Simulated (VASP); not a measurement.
All values below come from revPBE GGA, VASP's PBE PAW potentials (set 64) (plane waves; VASP).

The input files of a VASP run:

File KPOINTS:
```
k-points along high-symmetry lines
10
Line-mode
Reciprocal
  0.000000   0.000000   0.000000 ! GAMMA
  0.500000  -0.000000   0.000000 ! M

  0.500000  -0.000000   0.000000 ! M
  0.333333   0.333333   0.000000 ! K

  0.333333   0.333333   0.000000 ! K
  0.000000   0.000000   0.000000 ! GAMMA

  0.000000   0.000000   0.000000 ! GAMMA
  0.000000   0.000000   0.500000 ! A

  0.000000   0.000000   0.500000 ! A
  0.500000  -0.000000   0.500000 ! L

  0.500000  -0.000000   0.500000 ! L
  0.333333   0.333333   0.500000 ! H

  0.333333   0.333333   0.500000 ! H
  0.000000   0.000000   0.500000 ! A

  0.500000  -0.000000   0.500000 ! L
  0.500000  -0.000000   0.000000 ! M

  0.333333   0.333333   0.500000 ! H
  0.333333   0.333333   0.000000 ! K
```

INCAR:
```
SYSTEM = ZrSe2
PREC = Accurate; ENCUT = 520; LREAL = .FALSE.
LASPH = .TRUE.; ICHARG = 11
EDIFF = 1E-7; NELM = 100; ALGO = Normal
LMAXMIX = 4
ISMEAR = 0; SIGMA = 0.05
GGA = RE
LWAVE = .FALSE.; LCHARG = .FALSE.; LORBIT = 11
```

**POSCAR**
```
ZrSe2
3.8396630
  0.4999999530  -0.8660253847   0.0000000000
  0.4999999530   0.8660253847   0.0000000000
  0.0000000000   0.0000000000   2.2851721673
Zr Se
1 2
Cart
  0.0000000000   0.0000000000   0.0000000000
  0.4999999530   0.2886757056   0.4105033337
  0.4999999530  -0.2886757056   1.8746688337
```

POTCAR, in this order: Zr_sv Se (PBE.64 set). Program: vasp_std. Read from the step before: CHGCAR.

Output of the run:

**OUTCAR**
```
 ion  position               nearest neighbor table
   1  0.000  0.000  0.000-   2 2.72   3 2.72   3 2.72   2 2.72   3 2.72   2 2.72
   2  0.333  0.667  0.180-   1 2.72   1 2.72   1 2.72
   3  0.667  0.333  0.820-   1 2.72   1 2.72   1 2.72
  LATTYP: Found a hexagonal cell.
 ALAT       =     3.8396628463
 C/A-ratio  =     2.2851722588
 Subroutine PRICEL returns:
 Original cell was already a primitive cell.
 Subroutine GETGRP returns: Found 12 space group operations
The static configuration has the point symmetry D_3d.
The dynamic configuration has the point symmetry D_3d.
 Subroutine INISYM returns: Found 12 space group operations
   k-points           NKPTS =     90   k-points in BZ     NKDIM =     90   number of bands    NBANDS=     16
   number of dos      NEDOS =    301   number of ions     NIONS =      3
   total plane-waves  NPLWV =  63000
   dimension x,y,z NGX =    30 NGY =   30 NGZ =   70
   dimension x,y,z NGXF=    60 NGYF=   60 NGZF=  140
   ions per type =               1   2
   PREC   = accura    normal or accurate (medium, high low for compatibility)
   ISTART =      0    job   : 0-new  1-cont  2-samecut
   ICHARG =     11    charge: 1-file 2-atom 10-const
   ISPIN  =      1    spin polarized calculation?
   LNONCOLLINEAR =      F non collinear calculations
   LSORBIT =      F    spin-orbit coupling
...
```

### OSZICAR
```
       N       E                     dE             d eps       ncg     rms          rms(c)
DAV:   1     0.180147332719E+03    0.18015E+03   -0.11235E+04  2992   0.130E+03
DAV:   2    -0.584383589131E+01   -0.18599E+03   -0.18407E+03  3848   0.292E+02
DAV:   3    -0.177490962076E+02   -0.11905E+02   -0.11756E+02  5080   0.669E+01
DAV:   4    -0.181279740724E+02   -0.37888E+00   -0.37871E+00  3944   0.106E+01
DAV:   5    -0.181398933413E+02   -0.11919E-01   -0.11918E-01  4600   0.141E+00
DAV:   6    -0.181399961717E+02   -0.10283E-03   -0.10283E-03  3768   0.176E-01
DAV:   7    -0.181399993051E+02   -0.31335E-05   -0.31334E-05  4560   0.215E-02
DAV:   8    -0.181399993954E+02   -0.90274E-07   -0.90294E-07  3896   0.367E-03
   1 F= -.18139999E+02 E0= -.18139999E+02  d E =-.326481E-18
```

**OUTCAR**
```
 val. band max:        1.1590028631   @ k =   0.0000   0.0000   0.0000

 cond. band min:       1.7747458231   @ k =   0.5000   0.0000   0.5000



 k-point     1 :       0.0000    0.0000    0.0000
  band No.  band energies     occupation
      1     -48.3615      2.00000
      2     -26.3779      2.00000
      3     -26.2798      2.00000
      4     -26.2798      2.00000
      5     -11.5858      2.00000
      6     -10.7307      2.00000
      7      -2.7003      2.00000
      8      -1.2837      2.00000
      9      -1.2837      2.00000
     10       0.2552      2.00000
     11       1.1590      2.00000
     12       1.1590      2.00000
     13       2.3306      0.00000
     14       2.3306      0.00000
     15       2.9178      0.00000
     16       5.5144      0.00000

 k-point     2 :       0.0556    0.0000    0.0000
  band No.  band energies     occupation
      1     -48.3612      2.00000
      2     -26.3768      2.00000
      3     -26.2845      2.00000
      4     -26.2808      2.00000
      5     -11.5604      2.00000
      6     -10.7302      2.00000
      7      -2.6638      2.00000
      8      -1.3671      2.00000
      9      -1.2687      2.00000
     10       0.3337      2.00000
     11       0.8881      2.00000
     12       1.0413      2.00000
     13       2.3871      0.00000
     14       2.4592      0.00000
     15       2.9827      0.00000
     16       5.4105      0.00000

 k-point     3 :       0.1111    0.0000    0.0000
  band No.  band energies     occupation
      1     -48.3604      2.00000
      2     -26.3737      2.00000
      3     -26.2981      2.00000
      4     -26.2838      2.00000
      5     -11.4864      2.00000
      6     -10.7286      2.00000
      7      -2.5578      2.00000
      8      -1.5569      2.00000
      9      -1.2278      2.00000
     10       0.3088      2.00000
     11       0.4945      2.00000
     12       0.7937      2.00000
     13       2.3954      0.00000
     14       2.7356      0.00000
...
```

The density is held fixed in this step, so its total energy and stress have no physical meaning. Without a dispersion term in the relaxation, distances and binding between the weakly bound layers, chains or molecules are unreliable, and so is what depends on them.

The compound is ZrSe2 in the 1T layered structure. It was relaxed first, which changed the volume by +48 %.
